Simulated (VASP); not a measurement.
## LaAs (strained zincblende): a r²SCAN single-point calculation in VASP

INCAR

```
EDIFF = 1E-7
IBRION = -1
ISIF = 2
METAGGA = R2SCAN
LASPH = .TRUE.
ISMEAR = 0
ENCUT = 520
NSW = 0
NBANDS = 15
LREAL = .FALSE.
SIGMA = 0.01
LCHARG = .TRUE.
PREC = Accurate
NELM = 120
ALGO = Normal
LELF = .TRUE.
LWAVE = .FALSE.
```

KPOINTS

```
KPOINTS created by Atomic Simulation Environment
0
Gamma
6 6 6
0 0 0
```

KPOINTS_OPT

```
special points
7
Reciprocal
0.0000000000 0.0000000000 0.0000000000 1
-0.5000000000 -0.5000000000 0.0000000000 1
-0.3750000000 -0.3750000000 0.2500000000 1
-0.3750000000 0.0000000000 0.3750000000 1
0.0000000000 0.0000000000 0.5000000000 1
-0.5000000000 -0.2500000000 0.2500000000 1
0.2500000000 -0.2500000000 -0.5000000000 1
```

POSCAR

```
La As
 1.0000000000000000
     0.0000000000000000    3.5113158623000000    3.4001315603000002
     3.5113158623000000    0.0000000000000000    3.4001315603000002
     3.5113158623000000    3.5113158623000000    0.0000000000000000
 La  As
   1   1
Cartesian
  0.0000000000000000  0.0000000000000000  0.0000000000000000
  1.7556579311500005  1.7556579311500005  1.7000657801500001
```

VASP ran with the recommended PBE PAW datasets (16 valence electrons in the cell).

Command

```
mpirun -np 1 vasp_std
```

OSZICAR

```
N       E                     dE             d eps       ncg     rms          rms(c)
DAV:   1     0.111892741265E+03    0.11189E+03   -0.56515E+03   900   0.122E+03
DAV:   2    -0.328999752312E+02   -0.14479E+03   -0.13306E+03  1178   0.184E+02
DAV:   3    -0.508370983360E+02   -0.17937E+02   -0.17581E+02  1280   0.115E+02
DAV:   4    -0.516929520502E+02   -0.85585E+00   -0.85351E+00  1754   0.197E+01
DAV:   5    -0.517168766315E+02   -0.23925E-01   -0.23918E-01  1172   0.310E+00    0.413E+00
DAV:   6    -0.470252675509E+02    0.46916E+01   -0.22265E+00  1472   0.850E+00    0.253E+00
DAV:   7    -0.470605053581E+02   -0.35238E-01   -0.13215E+00  1592   0.548E+00    0.122E+00
DAV:   8    -0.470738889886E+02   -0.13384E-01   -0.30409E-01  1664   0.376E+00    0.647E-01
DAV:   9    -0.470727890181E+02    0.11000E-02   -0.43591E-02  1045   0.122E+00    0.269E-01
DAV:  10    -0.470720743328E+02    0.71469E-03   -0.21682E-02  1696   0.126E+00    0.113E-01
DAV:  11    -0.470724664179E+02   -0.39209E-03   -0.87550E-04  1296   0.241E-01    0.580E-02
DAV:  12    -0.470724464058E+02    0.20012E-04   -0.43272E-04  1728   0.208E-01    0.258E-02
DAV:  13    -0.470724965759E+02   -0.50170E-04   -0.17840E-04  1574   0.784E-02    0.214E-02
DAV:  14    -0.470724194102E+02    0.77166E-04   -0.16957E-04  1272   0.979E-02    0.328E-02
DAV:  15    -0.470724839430E+02   -0.64533E-04   -0.24130E-04  1358   0.120E-01    0.846E-03
DAV:  16    -0.470724870931E+02   -0.31502E-05   -0.13441E-05  1377   0.280E-02    0.596E-03
DAV:  17    -0.470724878603E+02   -0.76715E-06   -0.98553E-07  1401   0.672E-03    0.525E-03
DAV:  18    -0.470724898235E+02   -0.19632E-05   -0.60204E-06  1230   0.176E-02    0.144E-03
DAV:  19    -0.470724899687E+02   -0.14520E-06   -0.60556E-07  1531   0.560E-03    0.147E-03
DAV:  20    -0.470724902284E+02   -0.25969E-06   -0.38747E-07  1299   0.486E-03    0.526E-04
DAV:  21    -0.470724904151E+02   -0.18677E-06   -0.35618E-08   814   0.229E-03    0.154E-04
DAV:  22    -0.470724904466E+02   -0.31441E-07   -0.17429E-08   793   0.171E-03
   1 F= -.47072490E+02 E0= -.47072490E+02  d E =-.499029E-16
       N       E                     dE             ncg
DAV:   1     0.879379810823E+03   -0.27367E+04      210
DAV:   2    -0.132272384932E+03   -0.10117E+04      274
DAV:   3    -0.250528047762E+03   -0.11826E+03      308
DAV:   4    -0.255551039185E+03   -0.50230E+01      392
DAV:   5    -0.255650127627E+03   -0.99088E-01      274
DAV:   6    -0.255661011961E+03   -0.10884E-01      392
DAV:   7    -0.255661286039E+03   -0.27408E-03      266
DAV:   8    -0.255661329150E+03   -0.43111E-04      392
DAV:   9    -0.255661330352E+03   -0.12021E-05      259
DAV:  10    -0.255661330503E+03   -0.15138E-06      357
DAV:  11    -0.255661330510E+03   -0.62050E-08      238
```

From OUTCAR

```
k-points           NKPTS =     30   k-points in BZ     NKDIM =     30   number of bands    NBANDS=     15

   NELECT =      16.0000    total number of electrons

   dimension x,y,z NGX =    36 NGY =   36 NGZ =   40
   dimension x,y,z NGXF=    72 NGYF=   72 NGZF=   80

  energy-cutoff  :      520.00
  volume of cell :       83.84
      direct lattice vectors                 reciprocal lattice vectors
     0.000000000  3.511315862  3.400131560    -0.142396759  0.142396759  0.147053133
     3.511315862  0.000000000  3.400131560     0.142396759 -0.142396759  0.147053133
     3.511315862  3.511315862  0.000000000     0.142396759  0.142396759 -0.147053133

 k-points in reciprocal lattice and weights: KPOINTS created by Atomic Simulation Env
   0.00000000  0.00000000  0.00000000       0.005
   0.16666667 -0.00000000  0.00000000       0.037
   0.33333333 -0.00000000  0.00000000       0.037
   0.50000000 -0.00000000  0.00000000       0.019
   0.16666667  0.16666667  0.00000000       0.009
   0.33333333  0.16666667  0.00000000       0.037
   0.50000000  0.16666667  0.00000000       0.037
  -0.33333333  0.16666667  0.00000000       0.037
   ...

 E-fermi :   2.7065

 k-point     1 :       0.0000    0.0000    0.0000
  band No.  band energies     occupation
      1     -30.7170      2.00000
      2     -13.9176      2.00000
      3     -13.9104      2.00000
      4     -13.9103      2.00000
      5      -6.5738      2.00000
      6       1.5603      2.00000
      7       1.5604      2.00000
      8       1.5999      2.00000
      9       4.5365      0.00000
     10       5.5411      0.00000
     11       5.5411      0.00000
     12       5.5593      0.00000
     13       5.6877      0.00000
     14       5.6878      0.00000
     15       5.6927      0.00000

 k-point     2 :       0.1667   -0.0000    0.0000
  band No.  band energies     occupation
      1     -30.7148      2.00000
      2     -13.9658      2.00000
      3     -13.9202      2.00000
      4     -13.9172      2.00000
      5      -6.4627      2.00000
      6       1.4084      2.00000
      7       1.6536      2.00000
      8       1.6930      2.00000
      9       4.9462      0.00000
     10       5.4305      0.00000
     11       5.4891      0.00000
     12       5.5350      0.00000
     13       5.6379      0.00000
     14       5.6496      0.00000
     15       5.6906      0.00000

 k-point     3 :       0.3333   -0.0000    0.0000
  band No.  band energies     occupation
      1     -30.7105      2.00000
      2     -14.0671      2.00000
      3     -13.9311      2.00000
      4     -13.9307      2.00000
      5      -6.2524      2.00000
      6       1.3790      2.00000
      7       1.8188      2.00000
      8       1.8870      2.00000
      9       5.2329      0.00000
     10       5.3912      0.00000
     11       5.4295      0.00000
     12       5.5074      0.00000
     13       5.6414      0.00000
     14       5.6436      0.00000
     15       5.6931      0.00000

 k-point     4 :       0.5000   -0.0000    0.0000
  band No.  band energies     occupation
      1     -30.7083      2.00000
      2     -14.1161      2.00000
      3     -13.9374      2.00000
      4     -13.9365      2.00000
      5      -6.1539      2.00000
      6       1.5063      2.00000
      7       1.8866      2.00000
      8       1.9704      2.00000
      9       5.2364      0.00000
     10       5.4364      0.00000
     11       5.4365      0.00000
     12       5.4541      0.00000
     13       5.6486      0.00000
     14       5.6506      0.00000
     15       5.6943      0.00000

 k-point     5 :       0.1667    0.1667    0.0000
  band No.  band energies     occupation
      1     -30.7139      2.00000
      2     -13.9738      2.00000
      3     -13.9263      2.00000
      4     -13.9263      2.00000
      5      -6.4272      2.00000
      6       1.2727      2.00000
      7       1.7508      2.00000
      8       1.7508      2.00000
      9       5.0322      0.00000
     10       5.2757      0.00000
     11       5.5594      0.00000
     12       5.5721      0.00000
     13       5.5721      0.00000
     14       5.6969      0.00000
     15       5.6969      0.00000

 k-point     6 :       0.3333    0.1667    0.0000
  band No.  band energies     occupation
      1     -30.7103      2.00000
      2     -14.0490      2.00000
      3     -13.9422      2.00000
      4     -13.9410      2.00000
      5      -6.2519      2.00000
      6       1.2010      2.00000
      7       1.9271      2.00000
      8       1.9505      2.00000
      9       4.9727      0.00000
     10       5.3668      0.00000
     11       5.4909      0.00000
     12       5.5704      0.00000
     13       5.6115      0.00000
     14       5.6699      0.00000
     15       5.7037      0.00000

 k-point     7 :       0.5000    0.1667    0.0000
  band No.  band energies     occupation
      1     -30.7075      2.00000
      2     -14.1055      2.00000
      3     -13.9611      2.00000
      4     -13.9466      2.00000
      5      -6.1176      2.00000
      6       1.4716      2.00000
      7       1.9390      2.00000
      8       2.0394      2.00000
      9       4.9818      0.00000
     10       5.4166      0.00000
     11       5.4512      0.00000
     12       5.5236      0.00000
     13       5.6329      0.00000
     14       5.6585      0.00000
     15       5.7087      0.00000

 k-point     8 :      -0.3333    0.1667    0.0000
  band No.  band energies     occupation
      1     -30.7084      2.00000
      2     -14.0864      2.00000
      3     -13.9674      2.00000
      4     -13.9375      2.00000
      5      -6.1478      2.00000
      6       1.5387      2.00000
      7       1.8565      2.00000
      8       1.9536      2.00000
      9       5.0955      0.00000
     10       5.3038      0.00000
     11       5.4533      0.00000
     12       5.5265      0.00000
     13       5.6415      0.00000
     14       5.6461      0.00000
     15       5.7160      0.00000

 k-point     9 :      -0.1667    0.1667    0.0000
  band No.  band energies     occupation
      1     -30.7120      2.00000
      2     -14.0148      2.00000
      3     -13.9494      2.00000
      4     -13.9228      2.00000
      5      -6.3178      2.00000
      6       1.3488      2.00000
      7       1.7642      2.00000
      8       1.8416      2.00000
      9       5.1898      0.00000
     10       5.2246      0.00000
     11       5.4195      0.00000
     12       5.5740      0.00000
     13       5.6198      0.00000
     14       5.6521      0.00000
     15       5.7168      0.00000

 k-point    10 :       0.3333    0.3333    0.0000
  band No.  band energies     occupation
      1     -30.7079      2.00000
      2     -14.0801      2.00000
      3     -13.9581      2.00000
      4     -13.9581      2.00000
      5      -6.1525      2.00000
      6       0.9873      2.00000
      7       2.2326      2.00000
      8       2.2326      2.00000
      9       4.5490      0.00000
     10       5.4379      0.00000
     11       5.5063      0.00000
     12       5.5982      0.00000
     13       5.5982      0.00000
     14       5.7091      0.00000
     15       5.7176      0.00000

 k-point    11 :       0.5000    0.3333    0.0000
  band No.  band energies     occupation
      1     -30.7057      2.00000
      2     -14.1115      2.00000
      3     -13.9809      2.00000
      4     -13.9648      2.00000
      5      -6.0536      2.00000
      6       1.1241      2.00000
      7       2.3184      2.00000
      8       2.3743      2.00000
      9       4.5198      0.00000
     10       5.4153      0.00000
     11       5.4783      0.00000
     12       5.5741      0.00000
     13       5.6020      0.00000
     14       5.6865      0.00000
     15       5.7239      0.00000

 k-point    12 :      -0.3333    0.3333    0.0000
  band No.  band energies     occupation
      1     -30.7060      2.00000
      2     -14.0993      2.00000
      3     -14.0016      2.00000
      4     -13.9546      2.00000
      5      -6.0485      2.00000
      6       1.5089      2.00000
      7       2.0040      2.00000
      8       2.2272      2.00000
      9       4.5131      0.00000
     10       5.3819      0.00000
     11       5.4720      0.00000
     12       5.5532      0.00000
     13       5.6256      0.00000
     14       5.6636      0.00000
     15       5.7320      0.00000

 k-point    13 :       0.5000    0.5000    0.0000
  band No.  band energies     occupation
      1     -30.7048      2.00000
      2     -14.1305      2.00000
      3     -13.9739      2.00000
      4     -13.9739      2.00000
      5      -6.0258      2.00000
      6       0.9504      2.00000
      7       2.5602      2.00000
      8       2.5603      2.00000
      9       4.4708      0.00000
     10       5.3995      0.00000
     11       5.4943      0.00000
     12       5.5787      0.00000
     13       5.5787      0.00000
     14       5.7146      0.00000
     15       5.7223      0.00000

 ...

  Total       -1.4087498     -1.4087498     -1.2910697      0.0000000      0.0000000      0.0000000
  in kB      -26.9202401    -26.9202401    -24.6714554      0.0000000      0.0000000      0.0000000
  external PRESSURE =     -26.1706452 kB  Pullay stress =       0.0000000 kB

 POSITION                                       TOTAL-FORCE (eV/Angst)
 -----------------------------------------------------------------------------------
      0.00000      0.00000      0.00000        -0.000000     -0.000000      0.000000
      1.75566      1.75566      1.70007         0.000000      0.000000     -0.000000
 -----------------------------------------------------------------------------------
    total drift:                               -0.000002     -0.000002     -0.000000

  FREE ENERGIE OF THE ION-ELECTRON SYSTEM (eV)
  ---------------------------------------------------
  free  energy   TOTEN  =       -47.0724904466 eV

  energy  without entropy=      -47.0724904466  energy(sigma->0) =      -47.07249045
```

```json
{"gap between bands v and c": "1.66 eV", "least direct gap": "1.66 eV", "pressure": "-2.6 GPa"}
```

Band v is the last that the valence electrons fill when counted band by band, and c is the next.

The run took about 3.5 min on one core of a shared host (Intel Xeon Platinum 8488C) and held 0.26 GiB at most.
